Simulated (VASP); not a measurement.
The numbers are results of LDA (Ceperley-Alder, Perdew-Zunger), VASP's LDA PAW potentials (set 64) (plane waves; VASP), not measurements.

Input for VASP

### KPOINTS
```
Automatic mesh
0
Gamma
3 3 3
0 0 0
```

### INCAR
```
SIGMA = 0.1
LASPH = .TRUE.   ! aspherical one-centre terms
NSW = 1   ! most ionic steps
LWAVE = .FALSE.
ENCUT = 400   ! plane-wave cut-off (eV)
LPHON_DISPERSION = .TRUE.
IBRION = 6   ! finite differences
ALGO = Normal   ! blocked Davidson
PREC = Accurate
NELM = 100   ! most electronic steps
EDIFF = 1E-7
ISIF = 2   ! forces and stress, cell fixed
NFREE = 2
ISMEAR = 1   ! Methfessel-Paxton
POTIM = 0.015   ! step
LCHARG = .FALSE.
SYSTEM = SnPd3
LMAXMIX = 4
LREAL = .FALSE.
```

File QPOINTS:
```
k-points along high-symmetry lines
13
Line-mode
Cartesian
  0.000000   0.000000   0.000000 ! GAMMA
  0.000000   0.126872   0.000000 ! X

  0.000000   0.126872   0.000000 ! X
  0.126872   0.126872   0.000000 ! M

  0.126872   0.126872   0.000000 ! M
  0.000000   0.000000   0.000000 ! GAMMA

  0.000000   0.000000   0.000000 ! GAMMA
  0.126872   0.126872   0.126872 ! R

  0.126872   0.126872   0.126872 ! R
  0.000000   0.126872   0.000000 ! X

  0.126872   0.126872   0.126872 ! R
  0.126872   0.126872   0.000000 ! M
```

### POSCAR
```
SnPd3
1
    7.8819463284     0.0000000000     0.0000000000
    0.0000000000     7.8819463284     0.0000000000
    0.0000000000     0.0000000000     7.8819463284
Sn Pd
8 24
Direct
  0.0000000000   0.0000000000   0.0000000000
  0.0000000000   0.0000000000   0.5000000000
  0.0000000000   0.5000000000   0.0000000000
  0.0000000000   0.5000000000   0.5000000000
  0.5000000000   0.0000000000   0.0000000000
  0.5000000000   0.0000000000   0.5000000000
  0.5000000000   0.5000000000   0.0000000000
  0.5000000000   0.5000000000   0.5000000000
  0.0000000000   0.2500000000   0.2500000000
  0.0000000000   0.2500000000   0.7500000000
  0.0000000000   0.7500000000   0.2500000000
  0.0000000000   0.7500000000   0.7500000000
  0.5000000000   0.2500000000   0.2500000000
  0.5000000000   0.2500000000   0.7500000000
  0.5000000000   0.7500000000   0.2500000000
  0.5000000000   0.7500000000   0.7500000000
  0.2500000000   0.0000000000   0.2500000000
  0.2500000000   0.0000000000   0.7500000000
  0.2500000000   0.5000000000   0.2500000000
  0.2500000000   0.5000000000   0.7500000000
  0.7500000000   0.0000000000   0.2500000000
  0.7500000000   0.0000000000   0.7500000000
  0.7500000000   0.5000000000   0.2500000000
  0.7500000000   0.5000000000   0.7500000000
  0.2500000000   0.2500000000   0.0000000000
  0.2500000000   0.2500000000   0.5000000000
  0.2500000000   0.7500000000   0.0000000000
  0.2500000000   0.7500000000   0.5000000000
  0.7500000000   0.2500000000   0.0000000000
  0.7500000000   0.2500000000   0.5000000000
  0.7500000000   0.7500000000   0.0000000000
  0.7500000000   0.7500000000   0.5000000000
```

POTCAR, in this order: Sn_d Pd (LDA.64 set). Program: vasp_std.

The resulting files:

**OSZICAR**
```
       N       E                     dE             d eps       ncg     rms          rms(c)
DAV:   1     0.468857433581E+04    0.46886E+04   -0.11940E+05  1688   0.199E+03
DAV:   2     0.603644061254E+03   -0.40849E+04   -0.39590E+04  1736   0.579E+02
DAV:   3    -0.151649227814E+03   -0.75529E+03   -0.68162E+03  1724   0.208E+02
DAV:   4    -0.213718079389E+03   -0.62069E+02   -0.59091E+02  1952   0.701E+01
DAV:   5    -0.215784396475E+03   -0.20663E+01   -0.20509E+01  1896   0.122E+01    0.384E+01
DAV:   6    -0.210105617167E+03    0.56788E+01   -0.21404E+01  1824   0.131E+01    0.178E+01
DAV:   7    -0.209244922216E+03    0.86069E+00   -0.20206E+00  2234   0.592E+00    0.890E+00
DAV:   8    -0.209051691485E+03    0.19323E+00   -0.83845E-01  1944   0.232E+00    0.142E+00
DAV:   9    -0.209026936983E+03    0.24755E-01   -0.11026E-01  1938   0.129E+00    0.300E-01
DAV:  10    -0.209026866153E+03    0.70830E-04   -0.35603E-03  2293   0.170E-01    0.213E-01
DAV:  11    -0.209026732816E+03    0.13334E-03   -0.72661E-04  1759   0.797E-02    0.938E-03
DAV:  12    -0.209026731890E+03    0.92589E-06   -0.29092E-05  2370   0.201E-02    0.780E-03
DAV:  13    -0.209026731811E+03    0.79468E-07   -0.13776E-06  1965   0.410E-03    0.537E-03
DAV:  14    -0.209026731766E+03    0.44463E-07   -0.24385E-07  1189   0.161E-03
   1 F= -.20902673E+03 E0= -.20901531E+03  d E =-.342596E-01
 Found     3 degrees of freedom:
       N       E                     dE             d eps       ncg     rms          rms(c)
DAV:   1    -0.209023590032E+03    0.31418E-02   -0.11142E+00  3298   0.162E+00    0.165E-01
DAV:   2    -0.209025830632E+03   -0.22406E-02   -0.23246E-02  2930   0.378E-01    0.652E-02
DAV:   3    -0.209025869066E+03   -0.38435E-04   -0.64180E-04  3645   0.118E-01    0.580E-02
DAV:   4    -0.209025867826E+03    0.12402E-05   -0.66896E-05  2815   0.415E-02    0.458E-02
DAV:   5    -0.209025864771E+03    0.30549E-05   -0.11642E-05  3149   0.196E-02    0.219E-02
DAV:   6    -0.209025864422E+03    0.34931E-06   -0.35182E-06  3701   0.160E-02    0.330E-03
DAV:   7    -0.209025864327E+03    0.95046E-07   -0.88737E-07  2856   0.744E-03
   2 F= -.20902586E+03 E0= -.20901445E+03  d E =-.342458E-01
       N       E                     dE             d eps       ncg     rms          rms(c)
DAV:   1    -0.209016935352E+03    0.89291E-02   -0.38039E+00  3250   0.291E+00    0.326E-01
DAV:   2    -0.209025754393E+03   -0.88190E-02   -0.93083E-02  2989   0.804E-01    0.137E-01
DAV:   3    -0.209025899803E+03   -0.14541E-03   -0.29466E-03  3565   0.203E-01    0.114E-01
DAV:   4    -0.209025888328E+03    0.11475E-04   -0.25658E-04  3093   0.872E-02    0.901E-02
DAV:   5    -0.209025864578E+03    0.23750E-04   -0.58247E-05  3525   0.644E-02    0.383E-02
DAV:   6    -0.209025863549E+03    0.10289E-05   -0.21822E-05  3512   0.373E-02    0.603E-03
DAV:   7    -0.209025864541E+03   -0.99121E-06   -0.14597E-05  3149   0.135E-02    0.500E-03
DAV:   8    -0.209025864306E+03    0.23458E-06   -0.13386E-06  3021   0.596E-03    0.208E-03
DAV:   9    -0.209025864289E+03    0.16917E-07   -0.16190E-07  1348   0.185E-03
   3 F= -.20902586E+03 E0= -.20901445E+03  d E =-.342452E-01
       N       E                     dE             d eps       ncg     rms          rms(c)
DAV:   1    -0.209021849601E+03    0.40147E-02   -0.24257E+00  2550   0.295E+00    0.148E-01
DAV:   2    -0.209025715045E+03   -0.38654E-02   -0.39856E-02  2984   0.551E-01    0.903E-02
DAV:   3    -0.209025731108E+03   -0.16063E-04   -0.12563E-03  2946   0.152E-01    0.951E-02
DAV:   4    -0.209025677903E+03    0.53205E-04   -0.10012E-04  2984   0.539E-02    0.581E-02
DAV:   5    -0.209025635128E+03    0.42775E-04   -0.19055E-04  2623   0.378E-02    0.225E-02
DAV:   6    -0.209025630877E+03    0.42509E-05   -0.30073E-05  2776   0.332E-02    0.100E-02
DAV:   7    -0.209025629617E+03    0.12604E-05   -0.47539E-06  2479   0.119E-02    0.655E-03
DAV:   8    -0.209025628810E+03    0.80690E-06   -0.19004E-06  2576   0.513E-03    0.408E-03
DAV:   9    -0.209025628487E+03    0.32300E-06   -0.15069E-06  2445   0.437E-03    0.146E-03
DAV:  10    -0.209025628466E+03    0.20322E-07   -0.23955E-07  1594   0.220E-03
   4 F= -.20902563E+03 E0= -.20901421E+03  d E =-.342562E-01
       N       E                     dE             d eps       ncg     rms          rms(c)
DAV:   1    -0.209021327098E+03    0.43014E-02   -0.44566E+00  2532   0.329E+00    0.175E-01
DAV:   2    -0.209025909643E+03   -0.45825E-02   -0.47814E-02  2682   0.506E-01    0.132E-01
DAV:   3    -0.209025902807E+03    0.68354E-05   -0.25424E-03  2847   0.165E-01    0.125E-01
DAV:   4    -0.209025805616E+03    0.97191E-04   -0.17316E-04  2706   0.533E-02    0.926E-02
DAV:   5    -0.209025650864E+03    0.15475E-03   -0.59787E-04  2662   0.587E-02    0.428E-02
DAV:   6    -0.209025640373E+03    0.10491E-04   -0.12868E-04  2682   0.535E-02    0.227E-02
DAV:   7    -0.209025635860E+03    0.45137E-05   -0.18937E-05  2402   0.155E-02    0.172E-02
DAV:   8    -0.209025632322E+03    0.35380E-05   -0.32428E-06  2445   0.671E-03    0.127E-02
DAV:   9    -0.209025628946E+03    0.33759E-05   -0.74562E-06  2359   0.571E-03    0.540E-03
DAV:  10    -0.209025628519E+03    0.42691E-06   -0.41989E-06  2458   0.453E-03    0.233E-03
DAV:  11    -0.209025628471E+03    0.47963E-07   -0.31952E-07  2207   0.209E-03
   5 F= -.20902563E+03 E0= -.20901421E+03  d E =-.342560E-01
       N       E                     dE             d eps       ncg     rms          rms(c)
DAV:   1    -0.209023205150E+03    0.24234E-02   -0.26137E+00  3552   0.259E+00    0.126E-01
DAV:   2    -0.209025930522E+03   -0.27254E-02   -0.28910E-02  4037   0.459E-01    0.816E-02
DAV:   3    -0.209025967799E+03   -0.37277E-04   -0.13749E-03  3895   0.120E-01    0.683E-02
DAV:   4    -0.209025922064E+03    0.45735E-04   -0.10459E-04  3808   0.484E-02    0.457E-02
DAV:   5    -0.209025883001E+03    0.39063E-04   -0.20682E-04  4048   0.400E-02    0.270E-02
DAV:   6    -0.209025876641E+03    0.63604E-05   -0.43586E-05  3693   0.313E-02    0.118E-02
DAV:   7    -0.209025874483E+03    0.21581E-05   -0.51032E-06  3356   0.857E-03    0.734E-03
DAV:   8    -0.209025873693E+03    0.79026E-06   -0.10282E-06  3261   0.388E-03    0.504E-03
DAV:   9    -0.209025872928E+03    0.76457E-06   -0.17852E-06  3185   0.358E-03    0.164E-03
DAV:  10    -0.209025872787E+03    0.14134E-06   -0.35699E-07  3072   0.212E-03    0.822E-04
DAV:  11    -0.209025872732E+03    0.54817E-07   -0.83296E-08  1738   0.145E-03
   6 F= -.20902587E+03 E0= -.20901446E+03  d E =-.342359E-01
       N       E                     dE             d eps       ncg     rms          rms(c)
DAV:   1    -0.209021636337E+03    0.42364E-02   -0.40691E+00  3640   0.323E+00    0.172E-01
DAV:   2    -0.209026105055E+03   -0.44687E-02   -0.48552E-02  4336   0.622E-01    0.120E-01
DAV:   3    -0.209026077153E+03    0.27902E-04   -0.20628E-03  3722   0.155E-01    0.103E-01
DAV:   4    -0.209025983439E+03    0.93714E-04   -0.18905E-04  3717   0.624E-02    0.717E-02
DAV:   5    -0.209025904592E+03    0.78847E-04   -0.48741E-04  4089   0.678E-02    0.518E-02
DAV:   6    -0.209025880813E+03    0.23779E-04   -0.13809E-04  3727   0.575E-02    0.179E-02
DAV:   7    -0.209025876585E+03    0.42279E-05   -0.13257E-05  3567   0.131E-02    0.124E-02
DAV:   8    -0.209025874523E+03    0.20625E-05   -0.19829E-06  3226   0.534E-03    0.893E-03
DAV:   9    -0.209025872714E+03    0.18094E-05   -0.52555E-06  3171   0.545E-03    0.276E-03
DAV:  10    -0.209025872668E+03    0.45482E-07   -0.94539E-07  4160   0.321E-03
   7 F= -.20902587E+03 E0= -.20901446E+03  d E =-.342356E-01
```

File OUTCAR:
```
------------------------ aborting loop because EDIFF is reached ----------------------------------------
  FORCE on cell =-STRESS in cart. coord.  units (eV):
  Direction    XX          YY          ZZ          XY          YZ          ZX
  --------------------------------------------------------------------------------------
  Total       -0.4723191     -0.4731457     -0.4735957      0.0000000      0.0000000      0.0000000
  in kB       -1.5454170     -1.5481214     -1.5495940      0.0000000      0.0000000      0.0000000
  external PRESSURE =      -1.5477108 kB  Pullay stress =       0.0000000 kB
  volume of cell :      489.67
      direct lattice vectors                 reciprocal lattice vectors
     7.881946328  0.000000000  0.000000000     0.126872216  0.000000000  0.000000000
     0.000000000  7.881946328  0.000000000     0.000000000  0.126872216  0.000000000
     0.000000000  0.000000000  7.881946328     0.000000000  0.000000000  0.126872216
 POSITION                                       TOTAL-FORCE (eV/Angst)
 -----------------------------------------------------------------------------------
      0.00000      0.00000      0.00000        -0.000000     -0.013313     -0.016920
      0.00000      0.00000      3.94097        -0.000000     -0.013313      0.016920
      0.00000      3.94097      0.00000        -0.000000     -0.012591      0.015851
      0.00000      3.94097      3.94097        -0.000000     -0.012591     -0.015851
      3.94097      0.00000      0.00000        -0.000000     -0.000222      0.001225
      3.94097      0.00000      3.94097        -0.000000     -0.000222     -0.001225
      3.94097      3.94097      0.00000        -0.000000     -0.000148     -0.001293
      3.94097      3.94097      3.94097        -0.000000     -0.000148      0.001293
      0.00000      1.95549      1.97049        -0.000000      0.114808      0.000000
      0.00000      1.97049      5.91146        -0.000000      0.000460      0.000000
      0.00000      5.91146      1.97049        -0.000000     -0.002270      0.000000
      0.00000      5.91146      5.91146        -0.000000     -0.000143      0.000000
      3.94097      1.97049      1.97049        -0.000000      0.004207      0.000000
      3.94097      1.97049      5.91146        -0.000000     -0.001371      0.000000
      3.94097      5.91146      1.97049        -0.000000     -0.000524      0.000000
      3.94097      5.91146      5.91146        -0.000000     -0.000745      0.000000
      1.97049      0.00000      1.97049         0.027046     -0.020123      0.000000
      1.97049      0.00000      5.91146        -0.000535     -0.000019      0.000000
      1.97049      3.94097      1.97049        -0.025786     -0.019309      0.000000
      1.97049      3.94097      5.91146         0.000534     -0.000049      0.000000
      5.91146      0.00000      1.97049        -0.027046     -0.020123      0.000000
      5.91146      0.00000      5.91146         0.000535     -0.000019      0.000000
      5.91146      3.94097      1.97049         0.025786     -0.019309      0.000000
      5.91146      3.94097      5.91146        -0.000534     -0.000049      0.000000
      1.97049      1.97049      0.00000        -0.000048      0.004127      0.000054
      1.97049      1.97049      3.94097        -0.000048      0.004127     -0.000054
      1.97049      5.91146      0.00000        -0.000025      0.000155      0.000007
      1.97049      5.91146      3.94097        -0.000025      0.000155     -0.000007
      5.91146      1.97049      0.00000         0.000048      0.004127      0.000054
      5.91146      1.97049      3.94097         0.000048      0.004127     -0.000054
      5.91146      5.91146      0.00000         0.000025      0.000155      0.000007
      5.91146      5.91146      3.94097         0.000025      0.000155     -0.000007
 -----------------------------------------------------------------------------------
    total drift:                               -0.000004      0.000030     -0.000000
  FREE ENERGIE OF THE ION-ELECTRON SYSTEM (eV)
  ---------------------------------------------------
  free  energy   TOTEN  =      -209.0258726681 eV

  energy  without entropy=     -208.9916370455  energy(sigma->0) =     -209.01446079
```
(Selected blocks of OUTCAR.)

The cell is a supercell, built from a database entry that may be metastable or hypothetical.
